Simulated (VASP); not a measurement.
# CsH (h-BN type (invented)) (P6_3/mmc) in VASP: notebook

The runs below take CsH (h-BN type (invented)) through single point, with LDA.

All numbers are computed with VASP 6.6.1; they aren't measurements. Logs are shortened: lines on timing, memory, paths and dates and some standing lists are left out, and cuts for length are marked.

## 1. The cell of the first run

It takes space group P6_3/mmc (No. 194, hexagonal). Conventional cell: a = 5.066 Å, b = 5.066 Å, c = 6.046 Å, α = 90.00°, β = 90.00°, γ = 120.00°. Cs (site symmetry -6m2) has 5 H at 2.93 to 3.02 Å within 3.9 Å. Within 3.9 Å of H (site symmetry -6m2) lie 5 Cs at 2.93 to 3.02 Å.

## 2. Single point, LDA (strain hydro of -0.005)

INCAR

```
PREC     = Accurate       # precision mode
ENCUT    = 520            # plane-wave cutoff, eV
EDIFF    = 1E-6           # SCF threshold, eV
ISMEAR   = 0              # smearing method
SIGMA    = 0.01           # smearing width, eV
LREAL    = F              # projectors in reciprocal space
LASPH    = T              # aspherical terms in the spheres
NELM     = 80             # most SCF steps
ALGO     = Normal         # electronic algorithm
ISIF     = 2              # what is computed and relaxed
LWAVE    = F              # write WAVECAR
LCHARG   = F              # write CHGCAR
GGA      = CA             # functional
NBANDS   = 18             # bands
```

KPOINTS

```
regular mesh
0
Gamma
  6 6 4
```

POSCAR

```
CsH
1.0
    5.0662878071      0.0000000000      0.0000000000
   -2.5331439036      4.3875339439      0.0000000000
    0.0000000000      0.0000000000      6.0461181040
Cs H
2 2
Direct
    0.3333333333      0.6666666667      0.2500000000
    0.6666666667      0.3333333333      0.7500000000
    0.6666666667      0.3333333333      0.2500000000
    0.3333333333      0.6666666667      0.7500000000
```

Potentials or basis: VASP PAW LDA potentials, release 64 (Cs_sv, H).

Started as:

```
> cat potpaw_LDA.64/Cs_sv/POTCAR potpaw_LDA.64/H/POTCAR > POTCAR
> mpirun -np 1 vasp_std > vasp.out
```

OUTCAR:

```text
PREC = Accurate
   ENCUT = 520
   EDIFF = 1E-6
   ISMEAR = 0
   LREAL = F
   LASPH = T
   NELM = 80
   ISIF = 2
   GGA = CA

 ion  position               nearest neighbor table
   1  0.333  0.667  0.250-
   2  0.667  0.333  0.750-
   3  0.667  0.333  0.250-
   4  0.333  0.667  0.750-

  LATTYP: Found a hexagonal cell.
 ALAT       =     5.0662878071
 C/A-ratio  =     1.1934020202

  Lattice vectors:

 A1 = (   5.0662878071,   0.0000000000,   0.0000000000)
 A2 = (  -2.5331439036,   4.3875339439,   0.0000000000)
 A3 = (   0.0000000000,   0.0000000000,   6.0461181040)

Analysis of symmetry for initial positions (statically):
=====================================================================
 Subroutine PRICEL returns:
 Original cell was already a primitive cell.

 Routine SETGRP: Setting up the symmetry group for a
 hexagonal supercell.

 Subroutine GETGRP returns: Found 24 space group operations
 (whereof 12 operations were pure point group operations)
 out of a pool of 24 trial point group operations.

The static configuration has the point symmetry D_3d.
 The point group associated with its full space group is D_6h.

Analysis of symmetry for dynamics (positions and initial velocities):
=====================================================================
 Subroutine PRICEL returns:
 Original cell was already a primitive cell.

 Routine SETGRP: Setting up the symmetry group for a
 hexagonal supercell.

 Subroutine GETGRP returns: Found 24 space group operations
 (whereof 12 operations were pure point group operations)
 out of a pool of 24 trial point group operations.

The dynamic configuration has the point symmetry D_3d.
 The point group associated with its full space group is D_6h.

 Subroutine INISYM returns: Found 24 space group operations
 (whereof 12 operations are pure point group operations),
 and found     1 'primitive' translations

----------------------------------------------------------------------------------------

                                     Primitive cell

  volume of cell :     134.3962

[... 81 lines left out ...]
   ICHARG =      2    charge: 1-file 2-atom 10-const
   ISPIN  =      1    spin polarized calculation?
   LNONCOLLINEAR =      F non collinear calculations
   LSORBIT =      F    spin-orbit coupling
   LASPH  =      T    aspherical Exc in radial PAW
   ENCUT  =  520.0 eV  38.22 Ry    6.18 a.u.   9.42  9.42 11.24*2*pi/ulx,y,z
   NELM   =     80;   NELMIN=  2; NELMDL= -5     # of ELM steps
   EDIFF  = 0.1E-05   stopping-criterion for ELM
   LREAL  =      F    real-space projection
   EDIFFG = 0.1E-04   stopping-criterion for IOM
   NSW    =      0    number of steps for IOM
   IBRION =     -1    ionic relax: 0-MD 1-quasi-New 2-CG
   NFREE  =      0    steps in history (QN), initial steepest desc. (CG)
   ISIF   =      2    stress and relaxation
   ISYM   =      2    0-nonsym 1-usesym 2-fastsym
   POTIM  = 0.5000    time-step for ionic-motion
   TEBEG  =    0.0;   TEEND  =   0.0 temperature during run
   PSTRESS=    0.0 pullay stress
   NELECT =      20.0000    total number of electrons
   NUPDOWN=      -1.0000    fix difference up-down
   EMIN   =  10.00;   EMAX   =-10.00  energy-range for DOS
   EFERMI =   0.00;   METHOD = LEGACY
   ISMEAR =     0;   SIGMA  =   0.01  broadening in eV -4-tet -1-fermi 0-gaus
   EFERMI_NEDOS =   21; number of points for ismear=-14 and -15
   IALGO  =     38    algorithm
   IMIX   =      4    mixing-type and parameters
     AMIX     =   0.40;   BMIX     =  1.00
     AMIX_MAG =   1.60;   BMIX_MAG =  1.00
  volume/ion in A,a.u.               =      33.60       226.74
  Fermi-wavevector in a.u.,A,eV,Ry     =   0.867539  1.639412 10.240078  0.752624
  Thomas-Fermi vector in A             =   1.986088
   LORBIT       =      0    0 simple, 1 ext, 2 COOP (PROOUT), +10 PAW based schemes
   GGA     = CA    functional components
   LHFCALC =     F    Hartree Fock is set to
   AEXX    =    0.0000 exact exchange contribution
   IVDW    =     0    specifies the selected vdW correction
   LEPSILON=     F    determine dielectric tensor
   LRPA    =     F    only Hartree local field effects (RPA)
 non-spin polarized calculation
 Gauss-broadening in eV      SIGMA  =   0.01
  energy-cutoff  :      520.00
  volume of cell :      134.40
 maximum number of plane-waves:      3635
 NGX is ok and might be reduce to    40
   NGX = 19   NGY = 19   NGZ = 23

 number of electron      20.0000001 magnetization

 Free energy of the ion-electron system (eV)
  ---------------------------------------------------
  ext. energy  EPLUGINS =         0.00000000
  ---------------------------------------------------
  free energy    TOTEN  =        -9.64556519 eV

  energy without entropy =       -9.64556519  energy(sigma->0) =       -9.64556519

 E-fermi :  -0.0749     XC(G=0):  -7.2139

 val. band max:       -0.1186373952   @ k =   0.3333   0.3333   0.5000
 cond. band min:       2.4165402020   @ k =   0.3333   0.0000   0.2500
 fundamental gap:      2.5351775971
 Fermi energy:        -0.0749239594

 k-point     1 :       0.0000    0.0000    0.0000
  band No.  band energies     occupation
      1     -21.3669      2.00000
      2     -21.1908      2.00000
      3      -8.6540      2.00000
      4      -8.2152      2.00000
      5      -8.2152      2.00000
      6      -7.8900      2.00000
[... 418 lines left out ...]
      5      -8.2338      2.00000
      6      -8.2338      2.00000
[... 10 lines left out ...]
     17       5.8795      0.00000
     18       5.8795      0.00000

------------------------ aborting loop because EDIFF is reached ----------------------------------------

  FORCE on cell =-STRESS in cart. coord.  units (eV):
  Direction    XX          YY          ZZ          XY          YZ          ZX
  --------------------------------------------------------------------------------------
  -------------------------------------------------------------------------------------
  Total        0.1434405      0.1434405      0.1972296     -0.0000000     -0.0000000      0.0000000
  in kB        1.7099973      1.7099973      2.3512336     -0.0000000     -0.0000000      0.0000000
  external PRESSURE =       1.9237427 kB  Pullay stress =       0.0000000 kB

 VOLUME and BASIS-vectors are now :
 -----------------------------------------------------------------------------
  energy-cutoff  :      520.00
  volume of cell :      134.40
      direct lattice vectors                 reciprocal lattice vectors
     5.066287807  0.000000000  0.000000000     0.197383180  0.113959232  0.000000000
    -2.533143904  4.387533944  0.000000000     0.000000000  0.227918465  0.000000000
     0.000000000  0.000000000  6.046118104     0.000000000  0.000000000  0.165395380

 POSITION                                       TOTAL-FORCE (eV/Angst)
 -----------------------------------------------------------------------------------
     -0.00000      2.92502      1.51153        -0.000000      0.000000      0.000000
      2.53314      1.46251      4.53459         0.000000     -0.000000      0.000000
      2.53314      1.46251      1.51153        -0.000000     -0.000000      0.000000
     -0.00000      2.92502      4.53459         0.000000      0.000000      0.000000
 -----------------------------------------------------------------------------------
    total drift:                                0.000000     -0.000000      0.000000

  FREE ENERGIE OF THE ION-ELECTRON SYSTEM (eV)
  ---------------------------------------------------
  free  energy   TOTEN  =        -9.6455651906 eV

  energy  without entropy=       -9.6455651906  energy(sigma->0) =       -9.64556519
```

stdout:

```text
POSCAR found type information on POSCAR CsH
 POSCAR found :  2 types and       4 ions
 scaLAPACK will be used
 LDA part: xc-table for (Slater(with rela. corr.)+CA(PZ))
 , standard interpolation
 POSCAR, INCAR and KPOINTS ok, starting setup
 FFT: planning ... GRIDC
 FFT: planning ... GRID_SOFT
 FFT: planning ... GRID
 WAVECAR not read
 entering main loop
```

Run time: 43 s. Hardware: 1 thread of AMD EPYC 7R43 (Zen 3), shared host; peak memory 0.17 GiB.

What came out:

* Free energy: -9.6456 eV
* Pressure: 0.2 GPa
* Band gap on the k mesh: 2.54 eV, indirect (least direct gap 2.78 eV)

Levels at points of the mesh, in eV from the valence-band top:
```tsv
k point	band 6	band 7	band 8	band 9	band 10	band 11	band 12	band 13	band 14	band 15
(0.00, 0.00, 0.00)	-7.77	-7.77	-7.53	-1.70	-1.21	3.98	4.18	4.18	5.12	5.12
(0.50, 0.00, 0.00)	-8.10	-7.87	-7.74	-0.76	-0.70	2.69	3.54	4.25	5.03	5.92
(0.00, 0.00, 0.50)	-7.94	-7.94	-7.94	-0.80	-0.80	3.93	3.93	3.93	3.93	4.05
(0.50, 0.00, 0.50)	-8.00	-7.68	-7.68	-0.15	-0.15	2.63	2.63	4.69	4.69	5.22
```

Caveat: the cell differs from its parent crystal (strain hydro of -0.005); spin-orbit coupling is left out, which moves the levels of the heavy elements. A k mesh can miss the band edges.

## 3. Single point, LDA

This run uses another cell than the first one, of 34.11 Å³/atom, 1.015 times its volume.

INCAR

```
SYSTEM = CsH
PREC     = Accurate       ! precision mode
ENCUT    = 520            ! plane-wave cutoff, eV
EDIFF    = 1E-6           ! SCF threshold, eV
ISMEAR   = 0              ! smearing method
SIGMA    = 0.01           ! smearing width, eV
LREAL    = .False.        ! projectors in reciprocal space
LASPH    = .True.         ! aspherical terms in the spheres
NELM     = 80             ! most SCF steps
ALGO     = Normal         ! electronic algorithm
ISIF     = 2              ! what is computed and relaxed
LWAVE    = .False.        ! write WAVECAR
LCHARG   = .False.        ! write CHGCAR
GGA      = CA             ! functional
NBANDS   = 18             ! bands
```

KPOINTS

```
Automatic mesh
0
Gamma
  6 6 4
  0 0 0
```

POSCAR

```
CsH
1.0
    5.0917465398      0.0000000000      0.0000000000
   -2.5458732699      4.4095818531      0.0000000000
    0.0000000000      0.0000000000      6.0765006070
Cs H
2 2
Direct
    0.3333333333      0.6666666667      0.2500000000
    0.6666666667      0.3333333333      0.7500000000
    0.6666666667      0.3333333333      0.2500000000
    0.3333333333      0.6666666667      0.7500000000
```

Potentials or basis: VASP PAW LDA potentials, release 64 (Cs_sv, H).

Started as:

```
> cat potpaw_LDA.64/Cs_sv/POTCAR potpaw_LDA.64/H/POTCAR > POTCAR
> mpirun -np 1 vasp_std > vasp.out
```

Run time: 46 s. Hardware: 1 thread of AMD EPYC 7R43 (Zen 3), shared host; peak memory 0.19 GiB.

It converged, with:

```
Free energy            : -9.6476 eV
Pressure               : 0.0 GPa
Band gap on the k mesh : 2.55 eV, indirect (least direct gap 2.78 eV)
```

Levels at points of the mesh, in eV from the valence-band top:
| k point | band 6 | band 7 | band 8 | band 9 | band 10 | band 11 | band 12 | band 13 | band 14 | band 15 |
| --- | --- | --- | --- | --- | --- | --- | --- | --- | --- | --- |
| (0.00, 0.00, 0.00) | -7.78 | -7.78 | -7.55 | -1.68 | -1.16 | 3.98 | 4.19 | 4.19 | 5.12 | 5.12 |
| (0.50, 0.00, 0.00) | -8.09 | -7.87 | -7.75 | -0.74 | -0.68 | 2.69 | 3.55 | 4.26 | 5.01 | 5.88 |
| (0.00, 0.00, 0.50) | -7.94 | -7.94 | -7.94 | -0.78 | -0.78 | 3.95 | 3.95 | 3.95 | 3.95 | 4.04 |
| (0.50, 0.00, 0.50) | -8.00 | -7.69 | -7.69 | -0.14 | -0.14 | 2.64 | 2.64 | 4.68 | 4.68 | 5.20 |

Caveat: spin-orbit coupling is left out, which moves the levels of the heavy elements.

## 4. Single point, LDA (strain hydro of +0.005)

INCAR

```
SYSTEM = CsH
  PREC = Accurate
  ENCUT = 520
  EDIFF = 1E-6
  ISMEAR = 0
  SIGMA = 0.01
  LREAL = .FALSE.
  LASPH = .TRUE.
  NELM = 60
  ALGO = Normal
  ISIF = 2
  LWAVE = .FALSE.
  LCHARG = .TRUE.
  GGA = CA
  LELF = .TRUE.
  LVHAR = .TRUE.
  NBANDS = 18
```

KPOINTS

```
regular mesh
0
G
  6 6 4
  0 0 0
```

POSCAR

```
CsH
1.0
    5.1172052725      0.0000000000      0.0000000000
   -2.5586026363      4.4316297624      0.0000000000
    0.0000000000      0.0000000000      6.1068831100
Cs H
2 2
Direct
    0.3333333333      0.6666666667      0.2500000000
    0.6666666667      0.3333333333      0.7500000000
    0.6666666667      0.3333333333      0.2500000000
    0.3333333333      0.6666666667      0.7500000000
```

Potentials or basis: VASP PAW LDA potentials, release 64 (Cs_sv, H).

Started as:

```
> cat potpaw_LDA.64/Cs_sv/POTCAR potpaw_LDA.64/H/POTCAR > POTCAR
> mpirun -np 1 vasp_std > vasp.out
```

OUTCAR:

```text
SYSTEM = CsH
   PREC = Accurate
   ENCUT = 520
   EDIFF = 1E-6
   ISMEAR = 0
   LREAL = .FALSE.
   LASPH = .TRUE.
   NELM = 60
   ISIF = 2
   GGA = CA

 ion  position               nearest neighbor table
   1  0.333  0.667  0.250-
   2  0.667  0.333  0.750-
   3  0.667  0.333  0.250-
   4  0.333  0.667  0.750-

  LATTYP: Found a hexagonal cell.
 ALAT       =     5.1172052725
 C/A-ratio  =     1.1934020202

  Lattice vectors:

 A1 = (   5.1172052725,   0.0000000000,   0.0000000000)
 A2 = (  -2.5586026363,   4.4316297624,   0.0000000000)
 A3 = (   0.0000000000,   0.0000000000,   6.1068831100)

Analysis of symmetry for initial positions (statically):
=====================================================================
 Subroutine PRICEL returns:
 Original cell was already a primitive cell.

 Routine SETGRP: Setting up the symmetry group for a
 hexagonal supercell.

 Subroutine GETGRP returns: Found 24 space group operations
 (whereof 12 operations were pure point group operations)
 out of a pool of 24 trial point group operations.

The static configuration has the point symmetry D_3d.
 The point group associated with its full space group is D_6h.

Analysis of symmetry for dynamics (positions and initial velocities):
=====================================================================
 Subroutine PRICEL returns:
 Original cell was already a primitive cell.

 Routine SETGRP: Setting up the symmetry group for a
 hexagonal supercell.

 Subroutine GETGRP returns: Found 24 space group operations
 (whereof 12 operations were pure point group operations)
 out of a pool of 24 trial point group operations.

The dynamic configuration has the point symmetry D_3d.
[... 115 lines left out ...]
   ISMEAR =     0;   SIGMA  =   0.01  broadening in eV -4-tet -1-fermi 0-gaus
   EFERMI_NEDOS =   21; number of points for ismear=-14 and -15
   IALGO  =     38    algorithm
   IMIX   =      4    mixing-type and parameters
     AMIX     =   0.40;   BMIX     =  1.00
     AMIX_MAG =   1.60;   BMIX_MAG =  1.00
  volume/ion in A,a.u.               =      34.62       233.64
  Fermi-wavevector in a.u.,A,eV,Ry     =   0.858907  1.623099 10.037309  0.737721
  Thomas-Fermi vector in A             =   1.976182
   LORBIT       =      0    0 simple, 1 ext, 2 COOP (PROOUT), +10 PAW based schemes
   GGA     = CA    functional components
   LHFCALC =     F    Hartree Fock is set to
   AEXX    =    0.0000 exact exchange contribution
   IVDW    =     0    specifies the selected vdW correction
   LEPSILON=     F    determine dielectric tensor
   LRPA    =     F    only Hartree local field effects (RPA)
 non-spin polarized calculation
 Gauss-broadening in eV      SIGMA  =   0.01
  energy-cutoff  :      520.00
  volume of cell :      138.49
 maximum number of plane-waves:      3756
 NGX is ok and might be reduce to    40
   NGX = 19   NGY = 19   NGZ = 23

 number of electron      20.0000003 magnetization

 Free energy of the ion-electron system (eV)
  ---------------------------------------------------
  ext. energy  EPLUGINS =         0.00000000
  ---------------------------------------------------
  free energy    TOTEN  =        -9.64772504 eV

  energy without entropy =       -9.64772504  energy(sigma->0) =       -9.64772504

 E-fermi :  -0.1251     XC(G=0):  -7.1086

 val. band max:       -0.2549333104   @ k =   0.3333   0.3333   0.5000
 cond. band min:       2.3082485675   @ k =   0.3333   0.0000   0.2500
 fundamental gap:      2.5631818779
 Fermi energy:        -0.1251424363

 k-point     1 :       0.0000    0.0000    0.0000
  band No.  band energies     occupation
      1     -21.4926      2.00000
      2     -21.3355      2.00000
      3      -8.7467      2.00000
      4      -8.3427      2.00000
      5      -8.3427      2.00000
      6      -8.0406      2.00000
[... 418 lines left out ...]
      5      -8.3557      2.00000
      6      -8.3557      2.00000
[... 10 lines left out ...]
     17       5.7159      0.00000
     18       5.7159      0.00000

------------------------ aborting loop because EDIFF is reached ----------------------------------------

  FORCE on cell =-STRESS in cart. coord.  units (eV):
  Direction    XX          YY          ZZ          XY          YZ          ZX
  --------------------------------------------------------------------------------------
  -------------------------------------------------------------------------------------
  Total       -0.0814189     -0.0814189     -0.0821154      0.0000000      0.0000000      0.0000000
  in kB       -0.9419332     -0.9419332     -0.9499903      0.0000000      0.0000000      0.0000000
  external PRESSURE =      -0.9446189 kB  Pullay stress =       0.0000000 kB

 VOLUME and BASIS-vectors are now :
 -----------------------------------------------------------------------------
  energy-cutoff  :      520.00
  volume of cell :      138.49
      direct lattice vectors                 reciprocal lattice vectors
     5.117205272  0.000000000  0.000000000     0.195419169  0.112825310  0.000000000
    -2.558602636  4.431629762  0.000000000     0.000000000  0.225650619  0.000000000
     0.000000000  0.000000000  6.106883110     0.000000000  0.000000000  0.163749655

 POSITION                                       TOTAL-FORCE (eV/Angst)
 -----------------------------------------------------------------------------------
     -0.00000      2.95442      1.52672         0.000000     -0.000000      0.000000
      2.55860      1.47721      4.58016        -0.000000      0.000000      0.000000
      2.55860      1.47721      1.52672         0.000000     -0.000000      0.000000
     -0.00000      2.95442      4.58016         0.000000      0.000000      0.000000
 -----------------------------------------------------------------------------------
    total drift:                                0.000000     -0.000000      0.000000

  FREE ENERGIE OF THE ION-ELECTRON SYSTEM (eV)
  ---------------------------------------------------
  free  energy   TOTEN  =        -9.6477250365 eV

  energy  without entropy=       -9.6477250365  energy(sigma->0) =       -9.64772504
```

Run time: 46 s. Hardware: 1 thread of AMD EPYC 7R43 (Zen 3), shared host; peak memory 0.19 GiB.

What came out:

```
Free energy            : -9.6477 eV
Pressure               : -0.1 GPa
Band gap on the k mesh : 2.56 eV, indirect (least direct gap 2.78 eV)
```

Caveat: the cell differs from its parent crystal (strain hydro of +0.005); spin-orbit coupling is left out, which moves the levels of the heavy elements. A k mesh can miss the band edges.

## 5. Overview

```tsv
cell	gap on the mesh (eV)	pressure (GPa)
a = 5.066, b = 5.066, c = 6.046 Å, angles 90.0, 90.0, 120.0°, 4 atoms	2.54	0.2
a = 5.092, b = 5.092, c = 6.077 Å, angles 90.0, 90.0, 120.0°, 4 atoms	2.55	0.0
a = 5.117, b = 5.117, c = 6.107 Å, angles 90.0, 90.0, 120.0°, 4 atoms	2.56	-0.1
```

Alike in all rows: task single point; level LDA; potentials or basis VASP PAW LDA potentials, release 64 (Cs_sv, H); no spin polarisation; k mesh 6 × 6 × 4; cutoff (eV) 520; smearing gaussian 0.01 eV.

Caveats: spin-orbit coupling is left out, which moves the levels of the heavy elements.

Total energies depend on the potentials used, so only differences within one code and one set of settings carry meaning.
